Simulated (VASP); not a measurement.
Method: r2SCAN meta-GGA, VASP's PBE PAW potentials (set 64) (plane waves; VASP 6.6.1).

A VASP calculation is set up with these files.

**KPOINTS**
```
K-points
0
G
5 5 3
0 0 0
```

POSCAR:
```
Ba(MgP)2
1
    4.3524286781    -0.0000000000    -0.0000000000
   -2.1762143391     3.7693141941     0.0000000000
    0.0000000000    -0.0000000000     7.5225733596
Ba Mg P
1 2 2
Direct
  0.0000000000   0.0000000000   0.0000000000
  0.6666670000   0.3333330000   0.3766144679
  0.3333330000   0.6666670000   0.6233855321
  0.6666670000   0.3333330000   0.7253891351
  0.3333330000   0.6666670000   0.2746108649
```

**INCAR**
```
LMAXMIX = 4
SYSTEM = Ba(MgP)2
IBRION = 2   ! conjugate gradients
ALGO = Normal   ! blocked Davidson
ISMEAR = 0
PREC = Accurate
EDIFF = 1E-6
LASPH = T
LREAL = F   ! projection in real space or not
METAGGA = R2SCAN
LMIXTAU = T
LWAVE = F
ENCUT = 400
NSW = 60   ! most ionic steps
LCHARG = F
SIGMA = 0.05   ! width (eV)
NELM = 100
EDIFFG = -0.02
ISIF = 3   ! ions, shape and volume
```

POTCAR, in this order: Ba_sv Mg P (PBE.64 set). Program: vasp_std.

Output of the run:

### OUTCAR
```
 ion  position               nearest neighbor table
   1  0.000  0.000  0.000-   4 3.25   5 3.25   4 3.25   5 3.25   4 3.25   5 3.25   2 3.79   3 3.79
                             3 3.79   2 3.79   2 3.79   3 3.79
   2  0.667  0.333  0.377-   4 2.62   5 2.63   5 2.63   5 2.63   3 3.12   3 3.12   3 3.12   1 3.79
                             1 3.79   1 3.79
   3  0.333  0.667  0.623-   5 2.62   4 2.63   4 2.63   4 2.63   2 3.12   2 3.12   2 3.12   1 3.79
                             1 3.79   1 3.79
   4  0.667  0.333  0.725-   2 2.62   3 2.63   3 2.63   3 2.63   1 3.25   1 3.25   1 3.25
   5  0.333  0.667  0.275-   3 2.62   2 2.63   2 2.63   2 2.63   1 3.25   1 3.25   1 3.25
  LATTYP: Found a hexagonal cell.
 ALAT       =     4.3524286781
 C/A-ratio  =     1.7283622354
 Subroutine PRICEL returns:
 Original cell was already a primitive cell.
 Subroutine GETGRP returns: Found 12 space group operations
The static configuration has the point symmetry D_3d.
The dynamic configuration has the point symmetry D_3d.
 Subroutine INISYM returns: Found 12 space group operations
 Subroutine IBZKPT returns following result:
 Found     12 irreducible k-points:

 Following reciprocal coordinates:
            Coordinates               Weight
  0.000000  0.000000  0.000000      1.000000
  0.200000 -0.000000  0.000000      6.000000
  0.400000 -0.000000  0.000000      6.000000
  0.200000  0.200000  0.000000      6.000000
  0.400000  0.200000  0.000000      6.000000
  0.000000  0.000000  0.333333      2.000000
  0.200000 -0.000000  0.333333      6.000000
  0.000000  0.200000  0.333333      6.000000
  0.400000 -0.000000  0.333333      6.000000
  0.000000  0.400000  0.333333      6.000000
  0.200000  0.200000  0.333333     12.000000
  0.400000  0.200000  0.333333     12.000000
   k-points           NKPTS =     12   k-points in BZ     NKDIM =     12   number of bands    NBANDS=     16
   number of dos      NEDOS =    301   number of ions     NIONS =      5
   total plane-waves  NPLWV =  39200
   dimension x,y,z NGX =    28 NGY =   28 NGZ =   50
   dimension x,y,z NGXF=    56 NGYF=   56 NGZF=  100
   ions per type =               1   2   2
   PREC   = accura    normal or accurate (medium, high low for compatibility)
   ISTART =      0    job   : 0-new  1-cont  2-samecut
   ICHARG =      2    charge: 1-file 2-atom 10-const
   ISPIN  =      1    spin polarized calculation?
   LNONCOLLINEAR =      F non collinear calculations
   LSORBIT =      F    spin-orbit coupling
   INIWAV =      1    electr: 0-lowe 1-rand  2-diag
   ENCUT  =  400.0 eV  29.40 Ry    5.42 a.u.   7.10  7.10 12.27*2*pi/ulx,y,z
   NELM   =    100;   NELMIN=  2; NELMDL= -5     # of ELM steps
   EDIFF  = 0.1E-05   stopping-criterion for ELM
   LREAL  =      F    real-space projection
   NLSPLINE    = F    spline interpolate recip. space projectors
   LMAXMIX     =    4 max onsite mixed and CHGCAR
   VOSKOWN=      0    Vosko Wilk Nusair interpolation
   EDIFFG = -.2E-01   stopping-criterion for IOM
   NSW    =     60    number of steps for IOM
   NBLOCK =      1;   KBLOCK =     60    inner block; outer block
   IBRION =      2    ionic relax: 0-MD 1-quasi-New 2-CG
   NFREE  =      1    steps in history (QN), initial steepest desc. (CG)
   ISIF   =      3    stress and relaxation
   ISYM   =      2    0-nonsym 1-usesym 2-fastsym
   TEIN   =    0.0    initial temperature
   TEBEG  =    0.0;   TEEND  =   0.0 temperature during run
   SMASS  =  -3.00    Nose mass-parameter (am)
   PSTRESS=    0.0 pullay stress
   NELECT =      24.0000    total number of electrons
   EFERMI =   0.00;   METHOD = LEGACY
   ISMEAR =     0;   SIGMA  =   0.05  broadening in eV -4-tet -1-fermi 0-gaus
   IALGO  =     38    algorithm
   LDIAG  =      T    sub-space diagonalisation (order eigenvalues)
   IMIX   =      4    mixing-type and parameters
     AMIX     =   0.40;   BMIX     =  1.00
     AMIX_MAG =   1.60;   BMIX_MAG =  1.00
     AMIN     =   0.10
...
```

OSZICAR:
```
...
DAV:   8    -0.578245148293E+02   -0.34754E+00   -0.12249E+00   504   0.774E+00    0.148E+00
DAV:   9    -0.580662852378E+02   -0.24177E+00   -0.49304E-01   416   0.628E+00    0.594E-01
DAV:  10    -0.580816041551E+02   -0.15319E-01   -0.23868E-01   408   0.357E+00    0.337E-01
DAV:  11    -0.582082176264E+02   -0.12661E+00   -0.90836E-02   472   0.251E+00    0.174E-01
DAV:  12    -0.582114123603E+02   -0.31947E-02   -0.40798E-03   568   0.610E-01    0.891E-02
DAV:  13    -0.582105027311E+02    0.90963E-03   -0.17925E-03   496   0.352E-01    0.540E-02
DAV:  14    -0.582115482036E+02   -0.10455E-02   -0.47640E-04   472   0.210E-01    0.187E-02
DAV:  15    -0.582115786252E+02   -0.30422E-04   -0.10121E-04   536   0.889E-02    0.974E-03
DAV:  16    -0.582116588988E+02   -0.80274E-04   -0.33992E-05   528   0.451E-02    0.684E-03
DAV:  17    -0.582116572540E+02    0.16448E-05   -0.14840E-05   448   0.363E-02    0.404E-03
DAV:  18    -0.582116614229E+02   -0.41688E-05   -0.49702E-06   496   0.191E-02    0.227E-03
DAV:  19    -0.582116632568E+02   -0.18339E-05   -0.36493E-07   320   0.503E-03    0.949E-04
DAV:  20    -0.582116663891E+02   -0.31323E-05   -0.36107E-07   312   0.543E-03    0.434E-04
DAV:  21    -0.582116644743E+02    0.19148E-05   -0.59029E-08   296   0.231E-03    0.310E-04
DAV:  22    -0.582116654746E+02   -0.10003E-05   -0.14377E-08   280   0.840E-04    0.198E-04
DAV:  23    -0.582116655600E+02   -0.85346E-07   -0.76386E-09   272   0.721E-04
   1 F= -.58211666E+02 E0= -.58211666E+02  d E =-.582117E+02
       N       E                     dE             d eps       ncg     rms          rms(c)
DAV:   1    -0.582565300001E+02   -0.44865E-01   -0.14459E+00   400   0.804E+00    0.110E+00
DAV:   2    -0.582305733354E+02    0.25957E-01   -0.80660E-02   496   0.198E+00    0.552E-01
DAV:   3    -0.582230463090E+02    0.75270E-02   -0.38509E-02   472   0.133E+00    0.151E-01
DAV:   4    -0.582246099789E+02   -0.15637E-02   -0.55203E-03   576   0.511E-01    0.124E-01
DAV:   5    -0.582245494752E+02    0.60504E-04   -0.57857E-04   480   0.185E-01    0.101E-01
DAV:   6    -0.582247223984E+02   -0.17292E-03   -0.72452E-04   592   0.188E-01    0.165E-02
DAV:   7    -0.582246083590E+02    0.11404E-03   -0.35816E-04   456   0.152E-01    0.197E-02
DAV:   8    -0.582247652237E+02   -0.15686E-03   -0.11796E-04   416   0.876E-02    0.297E-03
DAV:   9    -0.582247401837E+02    0.25040E-04   -0.63024E-06   512   0.235E-02    0.224E-03
DAV:  10    -0.582247618549E+02   -0.21671E-04   -0.14335E-06   328   0.130E-02    0.620E-04
DAV:  11    -0.582247483681E+02    0.13487E-04   -0.49993E-07   264   0.770E-03    0.792E-04
DAV:  12    -0.582247552361E+02   -0.68681E-05   -0.14020E-07   264   0.316E-03    0.494E-04
DAV:  13    -0.582247533839E+02    0.18523E-05   -0.17130E-08   264   0.107E-03    0.282E-04
DAV:  14    -0.582247521992E+02    0.11847E-05   -0.14656E-08   264   0.117E-03    0.156E-04
DAV:  15    -0.582247535051E+02   -0.13060E-05   -0.48831E-09   248   0.601E-04    0.564E-05
DAV:  16    -0.582247535924E+02   -0.87299E-07   -0.81548E-10   264   0.185E-04
   2 F= -.58224754E+02 E0= -.58224754E+02  d E =-.130880E-01
       N       E                     dE             d eps       ncg     rms          rms(c)
DAV:   1    -0.582248856966E+02   -0.13219E-03   -0.41697E-03   400   0.431E-01    0.594E-02
DAV:   2    -0.582248024779E+02    0.83219E-04   -0.22757E-04   496   0.106E-01    0.294E-02
DAV:   3    -0.582247913865E+02    0.11091E-04   -0.10950E-04   472   0.705E-02    0.821E-03
DAV:   4    -0.582247900023E+02    0.13842E-05   -0.14801E-05   584   0.263E-02    0.668E-03
DAV:   5    -0.582247947594E+02   -0.47571E-05   -0.16125E-06   336   0.100E-02    0.512E-03
DAV:   6    -0.582247926421E+02    0.21173E-05   -0.24032E-06   328   0.109E-02    0.773E-04
DAV:   7    -0.582247983801E+02   -0.57380E-05   -0.12720E-06   232   0.966E-03    0.935E-04
DAV:   8    -0.582247953441E+02    0.30360E-05   -0.25990E-07   216   0.394E-03    0.321E-04
DAV:   9    -0.582247965727E+02   -0.12287E-05   -0.33220E-08   216   0.123E-03    0.155E-04
DAV:  10    -0.582247954039E+02    0.11688E-05   -0.17758E-08   216   0.975E-04    0.710E-05
DAV:  11    -0.582247961095E+02   -0.70562E-06   -0.59090E-09   216   0.557E-04
   3 F= -.58224796E+02 E0= -.58224796E+02  d E =-.131305E-01
       N       E                     dE             d eps       ncg     rms          rms(c)
DAV:   1    -0.582278962044E+02   -0.31008E-02   -0.13780E-01   384   0.189E+00    0.179E-01
DAV:   2    -0.582280158164E+02   -0.11961E-03   -0.65228E-03   544   0.472E-01    0.649E-02
DAV:   3    -0.582281097332E+02   -0.93917E-04   -0.34662E-04   520   0.117E-01    0.514E-02
DAV:   4    -0.582280994051E+02    0.10328E-04   -0.98666E-05   520   0.599E-02    0.176E-02
DAV:   5    -0.582281185776E+02   -0.19172E-04   -0.33946E-05   456   0.481E-02    0.386E-03
DAV:   6    -0.582281094882E+02    0.90893E-05   -0.11228E-05   408   0.335E-02    0.283E-03
DAV:   7    -0.582281204406E+02   -0.10952E-04   -0.20061E-06   352   0.149E-02    0.160E-03
DAV:   8    -0.582281156587E+02    0.47819E-05   -0.59706E-07   240   0.694E-03    0.341E-04
DAV:   9    -0.582281171385E+02   -0.14798E-05   -0.93806E-08   216   0.255E-03    0.309E-04
DAV:  10    -0.582281165322E+02    0.60631E-06   -0.15459E-08   216   0.105E-03
   4 F= -.58228117E+02 E0= -.58228117E+02  d E =-.332042E-02
       N       E                     dE             d eps       ncg     rms          rms(c)
DAV:   1    -0.582292486312E+02   -0.11315E-02   -0.15828E-01   384   0.202E+00    0.192E-01
DAV:   2    -0.582293839455E+02   -0.13531E-03   -0.75148E-03   544   0.506E-01    0.698E-02
DAV:   3    -0.582294896358E+02   -0.10569E-03   -0.40027E-04   512   0.126E-01    0.554E-02
DAV:   4    -0.582294776042E+02    0.12032E-04   -0.11385E-04   528   0.642E-02    0.189E-02
DAV:   5    -0.582294984673E+02   -0.20863E-04   -0.39616E-05   464   0.518E-02    0.416E-03
DAV:   6    -0.582294890078E+02    0.94595E-05   -0.13133E-05   432   0.360E-02    0.307E-03
DAV:   7    -0.582295010627E+02   -0.12055E-04   -0.22830E-06   344   0.159E-02    0.173E-03
DAV:   8    -0.582294959131E+02    0.51496E-05   -0.67064E-07   272   0.733E-03    0.372E-04
DAV:   9    -0.582294975263E+02   -0.16132E-05   -0.11134E-07   216   0.278E-03    0.310E-04
DAV:  10    -0.582294968494E+02    0.67686E-06   -0.18288E-08   216   0.115E-03
   5 F= -.58229497E+02 E0= -.58229497E+02  d E =-.470074E-02
       N       E                     dE             d eps       ncg     rms          rms(c)
DAV:   1    -0.582295060308E+02   -0.85046E-05   -0.15300E-03   384   0.199E-01    0.191E-02
DAV:   2    -0.582295073542E+02   -0.13233E-05   -0.72468E-05   560   0.498E-02    0.706E-03
DAV:   3    -0.582295091808E+02   -0.18266E-05   -0.38868E-06   488   0.124E-02    0.560E-03
DAV:   4    -0.582295083863E+02    0.79449E-06   -0.98789E-07   288   0.634E-03
   6 F= -.58229508E+02 E0= -.58229508E+02  d E =-.471228E-02
       N       E                     dE             d eps       ncg     rms          rms(c)
DAV:   1    -0.582297651641E+02   -0.25598E-03   -0.13259E-02   432   0.691E-01    0.598E-02
DAV:   2    -0.582296540401E+02    0.11112E-03   -0.26338E-04   528   0.103E-01    0.365E-02
DAV:   3    -0.582296602941E+02   -0.62541E-05   -0.15517E-04   496   0.889E-02    0.105E-02
DAV:   4    -0.582296489422E+02    0.11352E-04   -0.25685E-05   480   0.427E-02    0.616E-03
DAV:   5    -0.582296611052E+02   -0.12163E-04   -0.23928E-05   432   0.424E-02    0.344E-03
DAV:   6    -0.582296581504E+02    0.29548E-05   -0.65722E-06   448   0.230E-02    0.155E-03
DAV:   7    -0.582296614855E+02   -0.33351E-05   -0.28811E-07   304   0.510E-03    0.909E-04
DAV:   8    -0.582296582644E+02    0.32210E-05   -0.31226E-07   232   0.514E-03    0.530E-04
DAV:   9    -0.582296617070E+02   -0.34426E-05   -0.22652E-07   240   0.447E-03    0.858E-05
DAV:  10    -0.582296609438E+02    0.76321E-06   -0.97466E-09   240   0.835E-04
   7 F= -.58229661E+02 E0= -.58229661E+02  d E =-.152558E-03
```

OUTCAR:
```
------------------------ aborting loop because EDIFF is reached ----------------------------------------
  FORCE on cell =-STRESS in cart. coord.  units (eV):
  Direction    XX          YY          ZZ          XY          YZ          ZX
  --------------------------------------------------------------------------------------
  Total       -0.0121346     -0.0121346      0.0117786      0.0000000      0.0000000     -0.0000000
  in kB       -0.1541517     -0.1541517      0.1496296      0.0000000      0.0000000     -0.0000000
  external PRESSURE =      -0.0528913 kB  Pullay stress =       0.0000000 kB
  volume of cell :      126.12
      direct lattice vectors                 reciprocal lattice vectors
     4.371503830 -0.000000000 -0.000000000     0.228754232  0.132071303  0.000000000
    -2.185751915  3.785833765  0.000000000     0.000000000  0.264142607  0.000000000
    -0.000000000 -0.000000000  7.620698914     0.000000000 -0.000000000  0.131221560
 POSITION                                       TOTAL-FORCE (eV/Angst)
 -----------------------------------------------------------------------------------
     -2.18575      3.78583      7.62070         0.000000      0.000000      0.000000
      2.18575      1.26194      2.87776        -0.000000     -0.000000      0.009686
     -0.00000      2.52389      4.74294         0.000000      0.000000     -0.009686
      2.18575      1.26194      5.49484         0.000000      0.000000      0.003883
     -0.00000      2.52389      2.12586        -0.000000     -0.000000     -0.003883
 -----------------------------------------------------------------------------------
    total drift:                               -0.000000     -0.000000      0.000000
  FREE ENERGIE OF THE ION-ELECTRON SYSTEM (eV)
  ---------------------------------------------------
  free  energy   TOTEN  =       -58.2296609438 eV

  energy  without entropy=      -58.2296609438  energy(sigma->0) =      -58.22966094

 reached required accuracy - stopping structural energy minimisation
```
(Selected blocks of OUTCAR.)

CONTCAR:
```
Ba(MgP)2
   1.00000000000000
     4.3715038295354018   -0.0000000000002477   -0.0000000000000000
    -2.1857519148181348    3.7858337648888258    0.0000000000000000
    -0.0000000000000000   -0.0000000000000000    7.6206989140507249
  Ba              Mg              P
     1     2     2
Direct
     0.0000000000000000    1.0000000000000000    1.0000000000000000
     0.6666669999999968    0.3333330000000032    0.3776239110006357
     0.3333330000000032    0.6666669999999968    0.6223760889993643
     0.6666669999999968    0.3333330000000032    0.7210412702523827
     0.3333330000000032    0.6666669999999968    0.2789587297476173
```

Energy and stress use the plane-wave basis of the starting cell.

The structure comes from a computed database's BaMg2P2 entry (P-3m1); how it stands against other phases isn't given here. This run relaxes it. Symmetry was kept, so distortions that lower it aren't found. The start is the result of an earlier pass.
